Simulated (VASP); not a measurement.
# AlBAs2 (P-4m2) in VASP: notebook

The runs below take AlBAs2 through single point, with PBE, r2SCAN, HSE06.

All numbers are computed with VASP 6.6.1; they aren't measurements. Logs are shortened: lines on timing, memory, paths and dates and some standing lists are left out, and cuts for length are marked.

## 1. The cell of the first run

Symmetry: P-4m2, No. 115, tetragonal system. Conventional cell: a = 3.661 Å, b = 3.661 Å, c = 5.413 Å, α = 90.00°, β = 90.00°, γ = 90.00°. B (site symmetry -4m2) has 4 As at 2.16 Å within 2.9 Å. As (site symmetry 2mm) has 2 B at 2.16 Å and 2 Al at 2.40 Å within 2.9 Å. Al (site symmetry -4m2) has 4 As at 2.40 Å within 3.2 Å.

## 2. Single point, PBE

Contents of INCAR:

```
ALGO = Normal
EDIFF = 1E-6
ENCUT = 520
GGA = PE
ISIF = 2
ISMEAR = 0
LASPH = True
LCHARG = False
LREAL = False
LWAVE = False
NBANDS = 16
NELM = 60
PREC = Accurate
SIGMA = 0.01
```

Contents of KPOINTS:

```
k-points
0
Gamma
  4 4 2
```

Contents of POSCAR:

```
AlBAs2
1.0
    3.6608835458      0.0000000000      0.0000000000
    0.0000000000      3.6608835458      0.0000000000
    0.0000000000      0.0000000000      5.4129837943
B As Al
1 2 1
Direct
    0.0000000000      0.0000000000      0.0000000000
    0.0000000000      0.5000000000      0.2128693900
    0.5000000000      0.0000000000      0.7871306100
    0.5000000000      0.5000000000      0.5000000000
```

Potentials or basis: VASP PAW PBE potentials, release 64 (B, As, Al).

On the command line:

```bash
$ cat potpaw_PBE.64/B/POTCAR potpaw_PBE.64/As/POTCAR potpaw_PBE.64/Al/POTCAR > POTCAR
$ mpirun -np 1 vasp_std > vasp.out
```

OUTCAR:

```text
EDIFF = 1E-6
   ENCUT = 520
   GGA = PE
   ISIF = 2
   ISMEAR = 0
   LASPH = True
   LREAL = False
   NELM = 60
   PREC = Accurate

 ion  position               nearest neighbor table
   1  0.000  0.000  0.000-   2 2.16   3 2.16   2 2.16   3 2.16
   2  0.000  0.500  0.213-   1 2.16   1 2.16   4 2.40   4 2.40
   3  0.500  0.000  0.787-   1 2.16   1 2.16   4 2.40   4 2.40
   4  0.500  0.500  0.500-   2 2.40   3 2.40   3 2.40   2 2.40

  LATTYP: Found a simple tetragonal cell.
 ALAT       =     3.6608835458
 C/A-ratio  =     1.4786003779

  Lattice vectors:

 A1 = (   3.6608835458,   0.0000000000,   0.0000000000)
 A2 = (   0.0000000000,   3.6608835458,   0.0000000000)
 A3 = (   0.0000000000,   0.0000000000,   5.4129837943)

Analysis of symmetry for initial positions (statically):
=====================================================================
 Subroutine PRICEL returns:
 Original cell was already a primitive cell.

 Routine SETGRP: Setting up the symmetry group for a
 simple tetragonal supercell.

 Subroutine GETGRP returns: Found  8 space group operations
 (whereof  8 operations were pure point group operations)
 out of a pool of 16 trial point group operations.

The static configuration has the point symmetry D_2d.

Analysis of symmetry for dynamics (positions and initial velocities):
=====================================================================
 Subroutine PRICEL returns:
 Original cell was already a primitive cell.

 Routine SETGRP: Setting up the symmetry group for a
 simple tetragonal supercell.

 Subroutine GETGRP returns: Found  8 space group operations
 (whereof  8 operations were pure point group operations)
 out of a pool of 16 trial point group operations.

The dynamic configuration has the point symmetry D_2d.

 Subroutine INISYM returns: Found  8 space group operations
 (whereof  8 operations are pure point group operations),
 and found     1 'primitive' translations

----------------------------------------------------------------------------------------

                                     Primitive cell

  volume of cell :      72.5452

  direct lattice vectors                    reciprocal lattice vectors
     3.660883546  0.000000000  0.000000000     0.273158102  0.000000000  0.000000000
     0.000000000  3.660883546  0.000000000     0.000000000  0.273158102  0.000000000
     0.000000000  0.000000000  5.412983794     0.000000000  0.000000000  0.184740993

  length of vectors
     3.660883546  3.660883546  5.412983794     0.273158102  0.273158102  0.184740993

  position of ions in fractional coordinates (direct lattice)
     0.000000000  0.000000000  0.000000000
     0.000000000  0.500000000  0.212869390
     0.500000000  0.000000000  0.787130610
     0.500000000  0.500000000  0.500000000

  ion indices of the primitive-cell ions
   primitive index   ion index
                 1           1
                 2           2
                 3           3
                 4           4

----------------------------------------------------------------------------------------

 KPOINTS: k-points

Automatic generation of k-mesh.
 Grid dimensions read from file:
 generate k-points for:    4    4    2

 Generating k-lattice:

  Cartesian coordinates                     Fractional coordinates (reciprocal lattice)
     0.068289525  0.000000000  0.000000000     0.250000000  0.000000000  0.000000000
     0.000000000  0.068289525  0.000000000     0.000000000  0.250000000  0.000000000
     0.000000000  0.000000000  0.092370496     0.000000000  0.000000000  0.500000000

  Length of vectors
     0.068289525  0.068289525  0.092370496

  Shift w.r.t. Gamma in fractional coordinates (k-lattice)
     0.000000000  0.000000000  0.000000000

 Subroutine IBZKPT returns following result:
 ===========================================

 Found     12 irreducible k-points:

 Following reciprocal coordinates:
            Coordinates               Weight
  0.000000  0.000000  0.000000      1.000000
  0.250000  0.000000  0.000000      4.000000
  0.500000  0.000000  0.000000      2.000000
  0.250000  0.250000  0.000000      4.000000
  0.500000  0.250000  0.000000      4.000000
  0.500000  0.500000  0.000000      1.000000
  0.000000  0.000000  0.500000      1.000000
  0.250000  0.000000  0.500000      4.000000
  0.500000  0.000000  0.500000      2.000000
  0.250000  0.250000  0.500000      4.000000
  0.500000  0.250000  0.500000      4.000000
  0.500000  0.500000  0.500000      1.000000
   k-points           NKPTS =     12   k-points in BZ     NKDIM =     12   number of bands    NBANDS=     16
   number of dos      NEDOS =    301   number of ions     NIONS =      4
   total plane-waves  NPLWV =  31360
   dimension x,y,z NGX =    28 NGY =   28 NGZ =   40
   dimension x,y,z NGXF=    56 NGYF=   56 NGZF=   80
   ions per type =               1   2   1
   NGX,Y,Z   is equivalent  to a cutoff of  12.72, 12.72, 12.28 a.u.
   NGXF,Y,Z  is equivalent  to a cutoff of  25.43, 25.43, 24.57 a.u.
 SYSTEM =  unknown system
   PREC   = accura    normal or accurate (medium, high low for compatibility)
   ISTART =      0    job   : 0-new  1-cont  2-samecut
   ICHARG =      2    charge: 1-file 2-atom 10-const
   ISPIN  =      1    spin polarized calculation?
   LNONCOLLINEAR =      F non collinear calculations
   LSORBIT =      F    spin-orbit coupling
   LASPH  =      T    aspherical Exc in radial PAW
   ENCUT  =  520.0 eV  38.22 Ry    6.18 a.u.   6.81  6.81 10.06*2*pi/ulx,y,z
   NELM   =     60;   NELMIN=  2; NELMDL= -5     # of ELM steps
   EDIFF  = 0.1E-05   stopping-criterion for ELM
   LREAL  =      F    real-space projection
[... 7 lines left out ...]
   TEBEG  =    0.0;   TEEND  =   0.0 temperature during run
   PSTRESS=    0.0 pullay stress
   NELECT =      16.0000    total number of electrons
   NUPDOWN=      -1.0000    fix difference up-down
   EMIN   =  10.00;   EMAX   =-10.00  energy-range for DOS
   EFERMI =   0.00;   METHOD = LEGACY
   ISMEAR =     0;   SIGMA  =   0.01  broadening in eV -4-tet -1-fermi 0-gaus
   EFERMI_NEDOS =   21; number of points for ismear=-14 and -15
   IALGO  =     38    algorithm
   IMIX   =      4    mixing-type and parameters
     AMIX     =   0.40;   BMIX     =  1.00
     AMIX_MAG =   1.60;   BMIX_MAG =  1.00
  volume/ion in A,a.u.               =      18.14       122.39
  Fermi-wavevector in a.u.,A,eV,Ry     =   0.989112  1.869150 13.311148  0.978342
  Thomas-Fermi vector in A             =   2.120687
   LORBIT       =      0    0 simple, 1 ext, 2 COOP (PROOUT), +10 PAW based schemes
   GGA     = PE    functional components
   LHFCALC =     F    Hartree Fock is set to
   AEXX    =    0.0000 exact exchange contribution
   IVDW    =     0    specifies the selected vdW correction
   LEPSILON=     F    determine dielectric tensor
   LRPA    =     F    only Hartree local field effects (RPA)
 non-spin polarized calculation
 Gauss-broadening in eV      SIGMA  =   0.01
  energy-cutoff  :      520.00
  volume of cell :       72.55
 maximum number of plane-waves:      2004
 NGX is ok and might be reduce to    28
   NGX = 13   NGY = 13   NGZ = 21

 number of electron      16.0000000 magnetization

 Free energy of the ion-electron system (eV)
  ---------------------------------------------------
  ext. energy  EPLUGINS =         0.00000000
  ---------------------------------------------------
  free energy    TOTEN  =       -19.78745793 eV

  energy without entropy =      -19.78745793  energy(sigma->0) =      -19.78745793

 E-fermi :   5.3407     XC(G=0):  -9.6746

 val. band max:        5.2572759360   @ k =   0.0000   0.0000   0.0000
 cond. band min:       5.9431208195   @ k =   0.5000   0.0000   0.5000
 fundamental gap:      0.6858448835
 Fermi energy:         5.3406550459

 k-point     1 :       0.0000    0.0000    0.0000
  band No.  band energies     occupation
      1      -8.5870      2.00000
      2      -5.6446      2.00000
      3      -2.0976      2.00000
      4       1.7035      2.00000
      5       1.7035      2.00000
      6       4.7895      2.00000
[... 8 lines left out ...]
     15      13.2994      0.00000
     16      14.5926      0.00000

 k-point     2 :       0.2500    0.0000    0.0000
  band No.  band energies     occupation
      1      -8.0532      2.00000
      2      -5.6564      2.00000
      3      -1.8232      2.00000
      4       0.1063      2.00000
      5       2.1147      2.00000
      6       2.2376      2.00000
[... 8 lines left out ...]
     15      13.4418      0.00000
     16      13.7528      0.00000

 k-point     3 :       0.5000    0.0000    0.0000
  band No.  band energies     occupation
      1      -6.8372      2.00000
      2      -6.4940      2.00000
      3      -1.4628      2.00000
      4       0.0437      2.00000
      5       0.5370      2.00000
      6       1.3094      2.00000
[... 8 lines left out ...]
     15      12.2672      0.00000
     16      12.5496      0.00000

 k-point     4 :       0.2500    0.2500    0.0000
  band No.  band energies     occupation
      1      -7.5301      2.00000
      2      -5.5283      2.00000
      3      -1.7856      2.00000
      4       0.4273      2.00000
      5       0.6955      2.00000
      6       1.5944      2.00000
[... 8 lines left out ...]
     15      11.5448      0.00000
     16      12.7915      0.00000
[... 96 lines left out ...]
 k-point    10 :       0.2500    0.2500    0.5000
  band No.  band energies     occupation
      1      -7.1056      2.00000
      2      -6.2168      2.00000
      3      -1.1602      2.00000
      4      -0.6014      2.00000
      5       1.0131      2.00000
      6       1.4043      2.00000
[... 8 lines left out ...]
     15      11.8802      0.00000
     16      12.5756      0.00000

 k-point    11 :       0.5000    0.2500    0.5000
  band No.  band energies     occupation
      1      -6.2513      2.00000
      2      -5.9874      2.00000
      3      -2.2888      2.00000
      4      -1.2109      2.00000
      5       0.7482      2.00000
      6       2.0287      2.00000
[... 8 lines left out ...]
     15      12.6517      0.00000
     16      13.3542      0.00000

 k-point    12 :       0.5000    0.5000    0.5000
  band No.  band energies     occupation
      1      -5.5252      2.00000
      2      -5.5252      2.00000
      3      -2.8330      2.00000
      4      -0.2132      2.00000
      5       0.6741      2.00000
      6       0.7338      2.00000
[... 8 lines left out ...]
     15      10.6522      0.00000
     16      11.1682      0.00000

------------------------ aborting loop because EDIFF is reached ----------------------------------------

  FORCE on cell =-STRESS in cart. coord.  units (eV):
  Direction    XX          YY          ZZ          XY          YZ          ZX
  --------------------------------------------------------------------------------------
  -------------------------------------------------------------------------------------
  Total        1.2248278      1.2248278      0.7706418      0.0000000      0.0000000      0.0000000
  in kB       27.0506090     27.0506090     17.0198061      0.0000000      0.0000000      0.0000000
  external PRESSURE =      23.7070081 kB  Pullay stress =       0.0000000 kB

 VOLUME and BASIS-vectors are now :
 -----------------------------------------------------------------------------
  energy-cutoff  :      520.00
  volume of cell :       72.55
      direct lattice vectors                 reciprocal lattice vectors
     3.660883546  0.000000000  0.000000000     0.273158102  0.000000000  0.000000000
     0.000000000  3.660883546  0.000000000     0.000000000  0.273158102  0.000000000
     0.000000000  0.000000000  5.412983794     0.000000000  0.000000000  0.184740993

 POSITION                                       TOTAL-FORCE (eV/Angst)
 -----------------------------------------------------------------------------------
      0.00000      0.00000      0.00000         0.000000      0.000000      0.000000
      0.00000      1.83044      1.15226        -0.000000     -0.000000     -0.173860
      1.83044      0.00000      4.26073         0.000000      0.000000      0.173860
      1.83044      1.83044      2.70649         0.000000     -0.000000      0.000000
 -----------------------------------------------------------------------------------
    total drift:                                0.000000      0.000000      0.000000

  FREE ENERGIE OF THE ION-ELECTRON SYSTEM (eV)
  ---------------------------------------------------
  free  energy   TOTEN  =       -19.7874579338 eV

  energy  without entropy=      -19.7874579338  energy(sigma->0) =      -19.78745793
```

Wall time 8.3 s (1 thread of Intel Xeon Platinum 8488C (Sapphire Rapids), shared host); peak memory 0.18 GiB.

What came out:

```
Free energy            : -19.7875 eV
Pressure               : 2.4 GPa
Largest force          : 0.174 eV/Å
Band gap on the k mesh : 0.69 eV, indirect (least direct gap 0.72 eV)
```

Forces on the atoms (eV/Å):
```
B    0.000  0.000  0.000
As   0.000  0.000 -0.174
As   0.000  0.000  0.174
Al   0.000  0.000  0.000
```

Caveat: the k points lie up to 0.58 Å⁻¹ apart.

(Part 1 of 2 ends here.)
